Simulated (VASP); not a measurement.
Method: PBE GGA, VASP's PBE PAW potentials (set 64) (plane waves; VASP).

VASP ran on this input.

INCAR:
```
SYSTEM = NbC
PREC = Accurate; ENCUT = 600; LREAL = F
LASPH = T
EDIFF = 1E-7; NELM = 100; ALGO = Normal
LMAXMIX = 4
ISMEAR = 1; SIGMA = 0.1
GGA = PE
ISIF = 2
LWAVE = F; LCHARG = F
```

### KPOINTS
```
kpoints
0
G
  14 14 14
0 0 0
```

File POSCAR:
```
NbC
1
    0.0000000000     2.1740665299     2.2413057009
    2.2413057009     0.0000000000     2.2413057009
    2.2413057009     2.1740665299     0.0000000000
Nb C
1 1
Direct
  0.0000000000   0.0000000000   0.0000000000
  0.5000000000   0.5000000000   0.5000000000
```

POTCAR, in this order: Nb_sv C (PBE.64 set). Program: vasp_std.

What VASP printed:

**OSZICAR**
```
       N       E                     dE             d eps       ncg     rms          rms(c)
DAV:   1     0.167475816312E+03    0.16748E+03   -0.10122E+04  5856   0.159E+03
DAV:   2    -0.132206379882E+02   -0.18070E+03   -0.17327E+03  6492   0.529E+02
DAV:   3    -0.235783241362E+02   -0.10358E+02   -0.98559E+01  8420   0.103E+02
DAV:   4    -0.242219365133E+02   -0.64361E+00   -0.63915E+00  8932   0.258E+01
DAV:   5    -0.242550263340E+02   -0.33090E-01   -0.32649E-01  9024   0.449E+00    0.135E+01
DAV:   6    -0.206102748558E+02    0.36448E+01   -0.18836E+01  9040   0.389E+01    0.394E+00
DAV:   7    -0.205017266054E+02    0.10855E+00   -0.69779E-01  8168   0.921E+00    0.240E+00
DAV:   8    -0.205016605961E+02    0.66009E-04   -0.11383E-01  7628   0.364E+00    0.628E-01
DAV:   9    -0.204989374245E+02    0.27232E-02   -0.25612E-02  8340   0.117E+00    0.306E-01
DAV:  10    -0.204992112351E+02   -0.27381E-03   -0.14796E-03  8448   0.516E-01    0.117E-01
DAV:  11    -0.204991082467E+02    0.10299E-03   -0.64204E-04  7072   0.193E-01    0.246E-02
DAV:  12    -0.204991085380E+02   -0.29132E-06   -0.34116E-05  8224   0.817E-02    0.649E-03
DAV:  13    -0.204991082149E+02    0.32308E-06   -0.15809E-06  8444   0.112E-02    0.471E-03
DAV:  14    -0.204991084058E+02   -0.19089E-06   -0.93162E-07  9252   0.134E-02    0.155E-03
DAV:  15    -0.204991083273E+02    0.78481E-07   -0.48920E-08  4096   0.240E-03
   1 F= -.20499108E+02 E0= -.20499113E+02  d E =0.137981E-04
```

**OUTCAR**
```
------------------------ aborting loop because EDIFF is reached ----------------------------------------
  FORCE on cell =-STRESS in cart. coord.  units (eV):
  Direction    XX          YY          ZZ          XY          YZ          ZX
  --------------------------------------------------------------------------------------
  Total        0.4882827      3.2297340      0.4882827      0.0000000      0.0000000      0.0000000
  in kB       35.8159883    236.9039606     35.8159883      0.0000000      0.0000000      0.0000000
  external PRESSURE =     102.8453124 kB  Pullay stress =       0.0000000 kB
  volume of cell :       21.84
      direct lattice vectors                 reciprocal lattice vectors
     0.000000000  2.174066530  2.241305701    -0.223084249  0.229983762  0.223084249
     2.241305701  0.000000000  2.241305701     0.223084249 -0.229983762  0.223084249
     2.241305701  2.174066530  0.000000000     0.223084249  0.229983762 -0.223084249
  FREE ENERGIE OF THE ION-ELECTRON SYSTEM (eV)
  ---------------------------------------------------
  free  energy   TOTEN  =       -20.4991083273 eV

  energy  without entropy=      -20.4991221254  energy(sigma->0) =      -20.49911293
```
(Selected blocks of OUTCAR.)

The compound is NbC in the rock salt structure. This cell was strained or had an atom moved on purpose. The electron count is odd and the run is not spin-polarised, which forces a metal. VASP warned that the highest band is occupied, so more bands are needed.
